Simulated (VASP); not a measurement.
```xyz
2
Lattice="0.0000 2.2988 2.3369 2.3726 0.0000 2.3369 2.3726 2.2988 0.0000" Properties=species:S:1:pos:R:3 pbc="T T T"
Zr     0.0000     0.0000     0.0000
C      2.4661     2.2988     2.3369
```

The base run (VASP): PBE GGA, plane waves, VASP's PBE PAW potentials (set 64). Numerical set-up: 520 eV cut-off, 12×12×12 Γ-centred mesh, first-order Methfessel-Paxton smearing of 0.10 eV, potentials Zr_sv C.

One setting is varied; ΔE counts from the base run. The base run took about 30 core-seconds. Costs are core time on shared hosts, one run each; read them as rough ratios.

Pressures at a finite cut-off, here 520 eV, hold a Pulay part, which wasn't tested here.

| setting | cost over the base run | electronic steps | bands | ΔE (meV/atom) | pressure (GPa) |
|---|---|---|---|---|---|
| NBANDS = 9 | within a factor of 2 | 13 | 9 | 0.0 | 6.66 |
| NBANDS = 10 | within a factor of 2 | 13 | 10 | 0.0 | 6.66 |
| base run | reference | 13 | 12 | 0.0 | 6.66 |
| NBANDS = 16 | within a factor of 2 | 13 | 16 | 0.0 | 6.66 |
| NBANDS = 24 | about 3 times | 12 | 24 | 0.0 | 6.66 |

Left out are runs that failed, have no time on record or changed the cell.

The compound is ZrC in the rock salt structure. The cell was not relaxed at this level, it is distorted from the ideal structure.
